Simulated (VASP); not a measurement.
Input:

```
CELL_PARAMETERS angstrom
      0.00000     2.61460     2.61460
      2.61460     0.00000     2.61460
      2.61460     2.61460     0.00000
ATOMIC_POSITIONS crystal
  Si 0.00000 0.00000 0.00000
  V  0.50000 0.50000 0.50000
```
Starting moments (μB, in the order of the record's atoms Si V): 0.0 2.0.

Level of theory: PBEsol GGA, VASP's PBE PAW potentials (set 64) (plane waves; VASP). Settings: 400 eV cut-off, 11×11×11 Γ-centred mesh, first-order Methfessel-Paxton smearing of 0.10 eV, potentials Si V_sv.

Energy and stress use the plane-wave basis of the starting cell.

### Question
The ions, cell shape and volume are relaxed. Give the cell that the relaxation ends in.

### Answer

```
CELL_PARAMETERS angstrom
      0.00000     2.41665     2.41665
      2.41665     0.00000     2.41665
      2.41665     2.41665     0.00000
ATOMIC_POSITIONS crystal
  Si 0.00000 0.00000 0.00000
  V  0.50000 0.50000 0.50000
```
Space group Fm-3m (225), at a tolerance of 0.03 Å. The cell ends with 0.00 μB, on the sites 0.00 0.00 μB.

### Question
How do energy and volume change from the first to the last step?

### Answer
The energy (σ→0) changes by -322.4 meV/atom and the volume by -21.0 %, in 6 ionic steps.

The structure was generated: VSi was put into the rocksalt type (Fm-3m), which need not be its known phase. This run relaxes it. Symmetry was kept, so distortions that lower it aren't found.
